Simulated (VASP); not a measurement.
# SbRu (P6/mmm) in VASP: single point with PBE

Aim: the single point of SbRu with PBE.

All numbers are computed with VASP 6.6.1; they aren't measurements. Logs are shortened: lines on timing, memory, paths and dates and some standing lists are left out, and cuts for length are marked.

## Step 1: The cell of the first run

The structure is hexagonal, space group P6/mmm (No. 191). Conventional cell: a = 3.023 Å, b = 3.023 Å, c = 5.135 Å, α = 90.00°, β = 90.00°, γ = 120.00°. Sb (site symmetry 6/mmm) has 2 Ru at 2.57 Å and 6 Sb at 3.02 Å within 3.4 Å. Within 3.4 Å of Ru (site symmetry 6/mmm) lie 2 Sb at 2.57 Å and 6 Ru at 3.02 Å.

The cell was generated, and may not be a known phase.

## Step 2: Single point, PBE, collinear spin, ferromagnetic start

Input file INCAR:

```
PREC = Accurate
ENCUT = 500
EDIFF = 1E-6
ISMEAR = 0
SIGMA = 0.1
LREAL = F
LASPH = T
NELM = 200
ALGO = Normal
ISIF = 2
LWAVE = F
LCHARG = F
ISPIN = 2
MAGMOM = 0 1
LORBIT = 11
LMAXMIX = 4
GGA = PE
NBANDS = 20
GGA_COMPAT = F
```

Input file KPOINTS:

```
regular mesh
0
Gamma
  6 6 4
```

Input file POSCAR:

```
SbRu
1.0
    3.0225293424      0.0000000000      0.0000000000
   -1.5112646712      2.6175871942      0.0000000000
    0.0000000000      0.0000000000      5.1346433736
Sb Ru
1 1
Direct
    0.0000000000      0.0000000000      0.5000000000
    0.0000000000      0.0000000000      0.0000000000
```

Potentials or basis: VASP PAW PBE potentials, release 64 (Sb, Ru_pv).

Launch:

```bash
$ cat potpaw_PBE.64/Sb/POTCAR potpaw_PBE.64/Ru_pv/POTCAR > POTCAR
$ mpirun -np 1 vasp_std > vasp.out
```

OUTCAR:

```text
PREC = Accurate
   ENCUT = 500
   EDIFF = 1E-6
   ISMEAR = 0
   LREAL = F
   LASPH = T
   NELM = 200
   ISIF = 2
   ISPIN = 2
   LORBIT = 11
   GGA = PE

 ion  position               nearest neighbor table
   1  0.000  0.000  0.500-   2 2.57   2 2.57
   2  0.000  0.000  0.000-   1 2.57   1 2.57

  LATTYP: Found a hexagonal cell.
 ALAT       =     3.0225293424
 C/A-ratio  =     1.6987902488

  Lattice vectors:

 A1 = (   3.0225293424,   0.0000000000,   0.0000000000)
 A2 = (  -1.5112646712,   2.6175871942,   0.0000000000)
 A3 = (   0.0000000000,   0.0000000000,   5.1346433736)

Analysis of symmetry for initial positions (statically):
=====================================================================
 Subroutine PRICEL returns:
 Original cell was already a primitive cell.

 Routine SETGRP: Setting up the symmetry group for a
 hexagonal supercell.

 Subroutine GETGRP returns: Found 24 space group operations
 (whereof 24 operations were pure point group operations)
 out of a pool of 24 trial point group operations.

The static configuration has the point symmetry D_6h.

Analysis of symmetry for dynamics (positions and initial velocities):
=====================================================================
 Subroutine PRICEL returns:
 Original cell was already a primitive cell.

 Routine SETGRP: Setting up the symmetry group for a
 hexagonal supercell.

 Subroutine GETGRP returns: Found 24 space group operations
 (whereof 24 operations were pure point group operations)
 out of a pool of 24 trial point group operations.

The dynamic configuration has the point symmetry D_6h.

Analysis of structural, dynamic, and magnetic symmetry:
=====================================================================
 Subroutine PRICEL returns:
 Original cell was already a primitive cell.

 Routine SETGRP: Setting up the symmetry group for a
 hexagonal supercell.

 Subroutine GETGRP returns: Found 24 space group operations
 (whereof 24 operations were pure point group operations)
 out of a pool of 24 trial point group operations.

The overall configuration has the point symmetry D_6h.

 Subroutine INISYM returns: Found 24 space group operations
 (whereof 24 operations are pure point group operations),
 and found     1 'primitive' translations

----------------------------------------------------------------------------------------

                                     Primitive cell

  volume of cell :      40.6239

  direct lattice vectors                    reciprocal lattice vectors
     3.022529342  0.000000000  0.000000000     0.330848732  0.191015604  0.000000000
    -1.511264671  2.617587194  0.000000000     0.000000000  0.382031209  0.000000000
     0.000000000  0.000000000  5.134643374     0.000000000  0.000000000  0.194755493

  length of vectors
     3.022529342  3.022529342  5.134643374     0.382031209  0.382031209  0.194755493

  position of ions in fractional coordinates (direct lattice)
     0.000000000  0.000000000  0.500000000
     0.000000000  0.000000000  0.000000000

  ion indices of the primitive-cell ions
   primitive index   ion index
                 1           1
                 2           2

----------------------------------------------------------------------------------------

 KPOINTS: regular mesh

Automatic generation of k-mesh.
 Grid dimensions read from file:
 generate k-points for:    6    6    4

 Generating k-lattice:

  Cartesian coordinates                     Fractional coordinates (reciprocal lattice)
     0.055141455  0.031835934  0.000000000     0.166666667  0.000000000  0.000000000
     0.000000000  0.063671868  0.000000000     0.000000000  0.166666667  0.000000000
     0.000000000  0.000000000  0.048688873     0.000000000  0.000000000  0.250000000

  Length of vectors
     0.063671868  0.063671868  0.048688873

  Shift w.r.t. Gamma in fractional coordinates (k-lattice)
     0.000000000  0.000000000  0.000000000

 Subroutine IBZKPT returns following result:
 ===========================================

 Found     21 irreducible k-points:

 Following reciprocal coordinates:
            Coordinates               Weight
  0.000000  0.000000  0.000000      1.000000
  0.166667  0.000000  0.000000      6.000000
  0.333333  0.000000  0.000000      6.000000
  0.500000  0.000000  0.000000      3.000000
  0.166667  0.166667  0.000000      6.000000
  0.333333  0.166667  0.000000     12.000000
[... 13 lines left out ...]
  0.333333  0.166667  0.500000     12.000000
  0.333333  0.333333  0.500000      2.000000
   k-points           NKPTS =     21   k-points in BZ     NKDIM =     21   number of bands    NBANDS=     20
   number of dos      NEDOS =    301   number of ions     NIONS =      2
   total plane-waves  NPLWV =  23040
   dimension x,y,z NGX =    24 NGY =   24 NGZ =   40
   dimension x,y,z NGXF=    48 NGYF=   48 NGZF=   80
   ions per type =               1   1
   NGX,Y,Z   is equivalent  to a cutoff of  13.20, 13.20, 12.95 a.u.
   NGXF,Y,Z  is equivalent  to a cutoff of  26.40, 26.40, 25.90 a.u.
 SYSTEM =  unknown system
   PREC   = accura    normal or accurate (medium, high low for compatibility)
   ISTART =      0    job   : 0-new  1-cont  2-samecut
   ICHARG =      2    charge: 1-file 2-atom 10-const
   ISPIN  =      2    spin polarized calculation?
   LNONCOLLINEAR =      F non collinear calculations
   LSORBIT =      F    spin-orbit coupling
   LASPH  =      T    aspherical Exc in radial PAW
   ENCUT  =  500.0 eV  36.75 Ry    6.06 a.u.   5.51  5.51  9.36*2*pi/ulx,y,z
   NELM   =    200;   NELMIN=  2; NELMDL= -5     # of ELM steps
   EDIFF  = 0.1E-05   stopping-criterion for ELM
   LREAL  =      F    real-space projection
   EDIFFG = 0.1E-04   stopping-criterion for IOM
   NSW    =      0    number of steps for IOM
   IBRION =     -1    ionic relax: 0-MD 1-quasi-New 2-CG
   NFREE  =      0    steps in history (QN), initial steepest desc. (CG)
   ISIF   =      2    stress and relaxation
   ISYM   =      2    0-nonsym 1-usesym 2-fastsym
   POTIM  = 0.5000    time-step for ionic-motion
   TEBEG  =    0.0;   TEEND  =   0.0 temperature during run
   PSTRESS=    0.0 pullay stress
   NELECT =      19.0000    total number of electrons
   NUPDOWN=      -1.0000    fix difference up-down
   EMIN   =  10.00;   EMAX   =-10.00  energy-range for DOS
   EFERMI =   0.00;   METHOD = LEGACY
   ISMEAR =     0;   SIGMA  =   0.10  broadening in eV -4-tet -1-fermi 0-gaus
   EFERMI_NEDOS =   21; number of points for ismear=-14 and -15
   IALGO  =     38    algorithm
   IMIX   =      4    mixing-type and parameters
     AMIX     =   0.40;   BMIX     =  1.00
     AMIX_MAG =   1.60;   BMIX_MAG =  1.00
  volume/ion in A,a.u.               =      20.31       137.07
  Fermi-wavevector in a.u.,A,eV,Ry     =   1.270765  2.401398 21.971295  1.614845
  Thomas-Fermi vector in A             =   2.403735
   LORBIT       =     11    0 simple, 1 ext, 2 COOP (PROOUT), +10 PAW based schemes
   GGA     = PE    functional components
   LHFCALC =     F    Hartree Fock is set to
   AEXX    =    0.0000 exact exchange contribution
   IVDW    =     0    specifies the selected vdW correction
   LEPSILON=     F    determine dielectric tensor
   LRPA    =     F    only Hartree local field effects (RPA)
 spin polarized calculation
 Gauss-broadening in eV      SIGMA  =   0.10
  energy-cutoff  :      500.00
  volume of cell :       40.62
 maximum number of plane-waves:      1051
 NGX is ok and might be reduce to    24
   NGX = 11   NGY = 11   NGZ = 19

 number of electron      19.0000004 magnetization       0.3524052

 Free energy of the ion-electron system (eV)
  ---------------------------------------------------
  ext. energy  EPLUGINS =         0.00000000
  ---------------------------------------------------
  free energy    TOTEN  =       -11.46341115 eV

  energy without entropy =      -11.44317362  energy(sigma->0) =      -11.45329238

 E-fermi :   9.4744     XC(G=0): -11.5437

 val. band max:        9.4722688183   @ k =   0.3333   0.1667   0.0000
 cond. band min:       9.4891417598   @ k =   0.3333   0.1667   0.0000
 fundamental gap:      0.0168729415
 Fermi energy:         9.4744264461

 spin component 1

 k-point     1 :       0.0000    0.0000    0.0000
  band No.  band energies     occupation
      1     -32.6618      1.00000
      2     -32.4275      1.00000
      3     -32.4275      1.00000
      4      -3.7855      1.00000
      5       5.3020      1.00000
      6       5.8023      1.00000
[... 12 lines left out ...]
     19      23.9132      0.00000
     20      25.5675      0.00000
[... 438 lines left out ...]
 k-point    21 :       0.3333    0.3333    0.5000
  band No.  band energies     occupation
      1     -32.6211      1.00000
      2     -32.5910      1.00000
      3     -32.5910      1.00000
      4       2.5162      1.00000
      5       4.9460      1.00000
      6       4.9460      1.00000
[... 12 lines left out ...]
     19      22.9685      0.00000
     20      24.0353      0.00000
 Fermi energy:         9.4744264461

 spin component 2

 k-point     1 :       0.0000    0.0000    0.0000
  band No.  band energies     occupation
      1     -32.4110      1.00000
      2     -32.2061      1.00000
      3     -32.2061      1.00000
      4      -3.7606      1.00000
      5       5.3164      1.00000
      6       5.8975      1.00000
[... 12 lines left out ...]
     19      23.9400      0.00000
     20      25.6054      0.00000
[... 438 lines left out ...]
 k-point    21 :       0.3333    0.3333    0.5000
  band No.  band energies     occupation
      1     -32.3707      1.00000
      2     -32.3707      1.00000
      3     -32.3701      1.00000
      4       2.5318      1.00000
      5       5.0150      1.00000
      6       5.0150      1.00000
[... 12 lines left out ...]
     19      23.0619      0.00000
     20      24.0931      0.00000

------------------------ aborting loop because EDIFF is reached ----------------------------------------

  FORCE on cell =-STRESS in cart. coord.  units (eV):
  Direction    XX          YY          ZZ          XY          YZ          ZX
  --------------------------------------------------------------------------------------
  -------------------------------------------------------------------------------------
  Total        0.0445138      0.0445138     -0.0504784      0.0000000     -0.0000000     -0.0000000
  in kB        1.7555889      1.7555889     -1.9908294      0.0000000     -0.0000000     -0.0000000
  external PRESSURE =       0.5067828 kB  Pullay stress =       0.0000000 kB

 VOLUME and BASIS-vectors are now :
 -----------------------------------------------------------------------------
  energy-cutoff  :      500.00
  volume of cell :       40.62
      direct lattice vectors                 reciprocal lattice vectors
     3.022529342  0.000000000  0.000000000     0.330848732  0.191015604  0.000000000
    -1.511264671  2.617587194  0.000000000     0.000000000  0.382031209  0.000000000
     0.000000000  0.000000000  5.134643374     0.000000000  0.000000000  0.194755493

 POSITION                                       TOTAL-FORCE (eV/Angst)
 -----------------------------------------------------------------------------------
      0.00000      0.00000      2.56732         0.000000      0.000000      0.000000
      0.00000      0.00000      0.00000        -0.000000      0.000000      0.000000
 -----------------------------------------------------------------------------------
    total drift:                                0.000000      0.000000     -0.000000

  FREE ENERGIE OF THE ION-ELECTRON SYSTEM (eV)
  ---------------------------------------------------
  free  energy   TOTEN  =       -11.4634111459 eV

  energy  without entropy=      -11.4431736206  energy(sigma->0) =      -11.45329238

 total charge

# of ion       s       p       d       tot
------------------------------------------
    1        1.198   1.210   0.075   2.482
    2        0.280   6.141   6.044  12.464
--------------------------------------------------
tot          1.477   7.351   6.119  14.946

 magnetization (x)

# of ion       s       p       d       tot
------------------------------------------
    1       -0.001   0.009   0.001   0.009
    2        0.002   0.004   0.307   0.312
--------------------------------------------------
tot          0.001   0.013   0.308   0.321
```

Wall time 37 s (1 thread of Intel Xeon (Emerald Rapids), shared host); peak memory 0.18 GiB.

Results:

```
Free energy                                           : -11.4634 eV
Pressure                                              : 0.1 GPa
Net moment                                            : 0.35 μB per cell
Site moments                                          : Sb +0.01; Ru +0.31 μB
Valence electrons inside the program's atomic spheres : Sb 2.48; Ru 12.46
```

Stress tensor (GPa, compression positive):
```
 0.18  0.00  0.00
 0.00  0.18  0.00
 0.00  0.00 -0.20
```

Levels at points of the mesh, in eV from the Fermi level:
Spin up:
```csv
k point,band 6,band 7,band 8,band 9,band 10,band 11,band 12,band 13,band 14,band 15
"(0.00, 0.00, 0.00)",-3.67,-1.05,-1.05,-0.01,-0.01,0.18,7.38,7.38,11.27,11.92
"(0.50, 0.00, 0.00)",-2.91,-2.68,-0.49,-0.21,0.65,1.26,3.05,3.37,7.15,7.43
"(0.00, 0.00, 0.50)",-3.36,-1.05,-1.05,-0.21,-0.21,5.24,6.85,8.26,8.26,11.61
"(0.50, 0.00, 0.50)",-3.90,-2.86,-1.08,-0.91,1.01,1.26,3.65,4.12,7.36,9.82
```
Spin down:
| k point | band 6 | band 7 | band 8 | band 9 | band 10 | band 11 | band 12 | band 13 |
| --- | --- | --- | --- | --- | --- | --- | --- | --- |
| (0.00, 0.00, 0.00) | -3.58 | -0.87 | -0.87 | 0.28 | 0.28 | 0.30 | 7.40 | 7.40 |
| (0.50, 0.00, 0.00) | -2.76 | -2.47 | -0.20 | -0.19 | 0.79 | 1.47 | 3.07 | 3.44 |
| (0.00, 0.00, 0.50) | -3.25 | -0.87 | -0.87 | 0.08 | 0.08 | 5.30 | 6.93 | 8.30 |
| (0.50, 0.00, 0.50) | -3.82 | -2.72 | -0.84 | -0.66 | 1.05 | 1.46 | 3.77 | 4.18 |

Caveat: the k points lie up to 0.40 Å⁻¹ apart; a moment this small can come from the mesh or the smearing; an empty level that is flat over the whole mesh can mark a ghost state of the potentials, or a narrow d or f band; spin-orbit coupling is left out, which moves the levels of the heavy elements.
